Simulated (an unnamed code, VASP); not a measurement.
# GaN (honeycomb GaN, 1 layer): VASP beside the unnamed code, part 2 of 2

Wanted: the spread between two codes on one cell, functional and k mesh. The structure shown is the end of the unnamed-code relaxation below.

VASP 6.6.1 and the unnamed code.

So far: Starting point; the unnamed code: relaxation, PBE.

## 3. VASP: single point, PBE

Level of this step: PBE; plane waves and PAW (N, Ga_d) (VASP).

The same cell, functional, mesh and smearing now go to VASP, with its own data sets.

Lines of VASP's logs that name or quote its potential files are left out.

Input file INCAR:

```
SYSTEM = GaN
PREC = Accurate
ENCUT = 600
EDIFF = 1E-06
NELM = 120
ISMEAR = -1
SIGMA = 0.05
LREAL = .FALSE.
ALGO = Normal
GGA = PE
NBANDS = 15
LORBIT = 11
LWAVE = .FALSE.
LCHARG = .FALSE.
ISIF = 2
LDIPOL = .TRUE.
IDIPOL = 3
DIPOL = 0.5 0.5 0.5
LVHAR = .TRUE.
LASPH = .TRUE.
GGA_COMPAT = .FALSE.
EFERMI = MIDGAP
NELMDL = -8
```

Input file POSCAR:

```
GaN
1.0
    3.2111113237      0.0000000000      0.0000000000
   -1.6055556619      2.7809039807      0.0000000000
    0.0000000000      0.0000000000     22.0000000000
N Ga
1 1
Direct
    0.6666666667      0.3333333333      0.4999999942
    0.3333333333      0.6666666667      0.5000000058
```

Input file KPOINTS:

```
Automatic mesh
0
Gamma
12 12 1
0 0 0
```

The projector-augmented-wave data sets are N and Ga_d (PBE family, release 64).

Run with:

```console
> mpirun -np 1 vasp_std
```

Numbers of over 12 decimals in the logs are rounded to 6 here.

The log of the run:

```text
[banner, memory and clock lines left out]
running    1 mpi-ranks, on    1 nodes
 distrk:  each k-point on    1 cores,    1 groups
 distr:  one band on    1 cores,    1 groups

 POSCAR found type information on POSCAR N Ga
 POSCAR found :  2 types and       2 ions
 LDA part: xc-table for (Slater+PW92), standard interpolation
 POSCAR, INCAR and KPOINTS ok, starting setup
 FFT: planning ... GRIDC
 FFT: planning ... GRID_SOFT
 FFT: planning ... GRID
 WAVECAR not read
 entering main loop
       N       E                     dE             d eps       ncg     rms          rms(c)
DAV:   1     0.126642418447E+03    0.12664E+03   -0.81704E+03   570   0.109E+03
DAV:   2     0.748613097448E+01   -0.11916E+03   -0.11038E+03   787   0.239E+02
DAV:   3    -0.135025658208E+02   -0.20989E+02   -0.20775E+02   694   0.941E+01
DAV:   4    -0.143552789126E+02   -0.85271E+00   -0.85156E+00   741   0.247E+01
DAV:   5    -0.143705729467E+02   -0.15294E-01   -0.15290E-01   721   0.283E+00
DAV:   6    -0.143712487422E+02   -0.67580E-03   -0.67579E-03   837   0.509E-01
DAV:   7    -0.143712529018E+02   -0.41596E-05   -0.41595E-05   735   0.432E-02
DAV:   8    -0.143712530114E+02   -0.10961E-06   -0.10955E-06   649   0.748E-03    0.888E+00
DAV:   9    -0.114831880564E+02    0.28881E+01   -0.11631E+01   898   0.501E+01    0.299E+00
DAV:  10    -0.115210543641E+02   -0.37866E-01   -0.93876E-01   710   0.910E+00    0.223E+00
DAV:  11    -0.114894109192E+02    0.31643E-01   -0.37590E-01   807   0.101E+01    0.133E+00
DAV:  12    -0.114580725085E+02    0.31338E-01   -0.15007E-01   929   0.667E+00    0.413E-01
DAV:  13    -0.114593934334E+02   -0.13209E-02   -0.11859E-02   612   0.869E-01    0.438E-01
DAV:  14    -0.114598369505E+02   -0.44352E-03   -0.23496E-02   817   0.228E+00    0.606E-01
[...]
DAV:  20    -0.114561828624E+02   -0.68812E-03   -0.76118E-04   761   0.365E-01    0.114E-01
DAV:  21    -0.114562104980E+02   -0.27636E-04   -0.69836E-05   605   0.618E-02    0.102E-01
DAV:  22    -0.114561661816E+02    0.44316E-04   -0.42300E-04   749   0.332E-01    0.897E-03
DAV:  23    -0.114562244495E+02   -0.58268E-04   -0.85602E-05   654   0.103E-01    0.189E-02
DAV:  24    -0.114562449604E+02   -0.20511E-04   -0.18730E-05   774   0.727E-02    0.663E-03
DAV:  25    -0.114562530705E+02   -0.81102E-05   -0.37878E-06   641   0.175E-02    0.258E-03
DAV:  26    -0.114562586825E+02   -0.56120E-05   -0.57209E-07   534   0.111E-02    0.155E-03
DAV:  27    -0.114562596258E+02   -0.94324E-06   -0.17331E-07   558   0.408E-03
   1 F= -.11456260E+02 E0= -.11456260E+02  d E =-.304642E-10
```

Hardware: 1 MPI rank of Intel Xeon Platinum 8375C at 2.90GHz (Ice Lake), shared host.

From OUTCAR (step 3):

```text
ion  position               nearest neighbor table
   1  0.667  0.333  0.500-   2 1.85   2 1.85   2 1.85
   2  0.333  0.667  0.500-   1 1.85   1 1.85   1 1.85

  LATTYP: Found a hexagonal cell.
 ALAT       =     3.2111113237
 C/A-ratio  =     6.8512106191

 Subroutine GETGRP returns: Found 12 space group operations
 (whereof 12 operations were pure point group operations)

The static configuration has the point symmetry D_3h.

 Found     19 irreducible k-points:

   k-points           NKPTS =     19   k-points in BZ     NKDIM =     19   number of bands    NBANDS=     15

   dimension x,y,z NGX =    28 NGY =   28 NGZ =  180
   dimension x,y,z NGXF=    56 NGYF=   56 NGZF=  360

   ENCUT  =  600.0 eV  44.10 Ry    6.64 a.u.   6.41  6.41 43.94*2*pi/ulx,y,z

   NELECT =      18.0000    total number of electrons

 k-points in reciprocal lattice and weights: Automatic mesh
   0.00000000  0.00000000  0.00000000       0.007
   0.08333333 -0.00000000  0.00000000       0.042
   0.16666667 -0.00000000  0.00000000       0.042
   0.25000000  0.00000000  0.00000000       0.042
   0.33333333 -0.00000000  0.00000000       0.042
   0.41666667  0.00000000  0.00000000       0.042
   0.50000000  0.00000000  0.00000000       0.021
   0.08333333  0.08333333  0.00000000       0.042
   0.16666667  0.08333333  0.00000000       0.083
[...]
0.33333333  0.25000000  0.00000000       0.083
   0.33333333  0.33333333  0.00000000       0.014

 dipolmoment           0.000000      0.000000      0.000000 electrons x Angstroem

 average (electrostatic) potential at core
       1 -71.1635       2 -72.8614

 E-fermi :  -3.0242

 k-point     1 :       0.0000    0.0000    0.0000
  band No.  band energies     occupation
    ...
      5     -17.2297      2.00000
      6     -16.5584      2.00000
      7      -6.6782      2.00000
      8      -4.4128      2.00000
      9      -4.4128      2.00000
     10      -1.9434      0.00000
     11       0.6751      0.00000
     12       1.0083      0.00000
     13       1.4766      0.00000
     14       1.8112      0.00000
    ...

 k-point     2 :       0.0833   -0.0000    0.0000
  band No.  band energies     occupation
    ...
      5     -17.2310      2.00000
      6     -16.5207      2.00000
      7      -6.5686      2.00000
      8      -5.0373      2.00000
      9      -4.5542      2.00000
     10      -1.4848      0.00000
     11       0.7691      0.00000
     12       1.1718      0.00000
     13       1.6337      0.00000
     14       1.9221      0.00000
    ...

 k-point     3 :       0.1667   -0.0000    0.0000
  band No.  band energies     occupation
    ...
      5     -17.2343      2.00000
      6     -16.4021      2.00000
      7      -6.2747      2.00000
      8      -6.2513      2.00000
      9      -4.9187      2.00000
     10      -0.6955      0.00000
     11       1.0125      0.00000
     12       1.6233      0.00000
     13       2.0844      0.00000
     14       2.2421      0.00000
    ...

  Total       -0.0419196     -0.0419196     -0.0345210      0.0000000      0.0000000      0.0000000
  in kB       -0.3418723     -0.3418723     -0.2815338      0.0000000      0.0000000      0.0000000
  external PRESSURE =      -0.3217595 kB  Pullay stress =       0.0000000 kB

  energy-cutoff  :      600.00
  volume of cell :      196.46
      direct lattice vectors                 reciprocal lattice vectors
     3.211111324  0.000000000  0.000000000     0.311418665  0.179797650  0.000000000
    -1.605555662  2.780903981  0.000000000     0.000000000  0.359595300  0.000000000
     0.000000000  0.000000000 22.000000000     0.000000000  0.000000000  0.045454545

 POSITION                                       TOTAL-FORCE (eV/Angst)
 -----------------------------------------------------------------------------------
      1.60556      0.92697     11.00000        -0.000000      0.000000      0.000000
     -0.00000      1.85394     11.00000         0.000000      0.000000      0.000000
 -----------------------------------------------------------------------------------
    total drift:                                0.000001     -0.000000      0.000066

  FREE ENERGIE OF THE ION-ELECTRON SYSTEM (eV)
  ---------------------------------------------------
  free  energy   TOTEN  =       -11.4562596258 eV

  energy  without entropy=      -11.4562596257  energy(sigma->0) =      -11.45625963

 vacuum level on the upper side and lower side of the slab         1.193         1.193

 total charge
# of ion       s       p       d       tot
------------------------------------------
    1        1.217   2.502   0.000   3.719
    2        0.835   0.897  10.156  11.887
--------------------------------------------------
tot          2.052   3.399  10.156  15.606

[... 3 further parts left out ...]
```

## 4. Side by side

Known differences besides the potentials themselves: the cutoff is 420 eV in the unnamed code and 600 eV in VASP; the unnamed code's pressure holds a Pulay correction, VASP's none. Total energies have different zeros and are not compared.

Both answers:

| quantity | unnamed code | VASP | difference |
| --- | --- | --- | --- |
| pressure (GPa) | 0.02 | -0.03 | +0.05 |
| gap on the k mesh (eV) | 2.159 | 2.162 | -0.002 |

A gap on the mesh is an upper bound, since the band edges may lie between its points. Where the cell holds vacuum, a pressure given here is an average over it and none of the material.

## 5. Summary of results

```yaml
difference_in_gap_on_the_k_mesh_single_point_pbe: -0.0022 eV
```

In words: The difference in gap on the k mesh is -0.0022 eV (single point, PBE), within the 0.08 eV picked in this series as the mark of a large difference. Such differences can come from data sets, numerical settings and the points named under the comparisons, not from the functional's error against experiment.

[Lines on the potential files, build, host, timing and source positions are cut from VASP's logs without a mark.]

[Logs are printed without paths, hosts, clocks, repeated set-up lines and the standing remarks that a program may print on its own settings, such as how far it seeks lower states.]

[Hosts, paths, dates, database ids (printed as entryN), source tags and the programs' standing remarks are cut or masked in the printed files.]

[VASP runs that did not converge can be left out without a line of their own.]
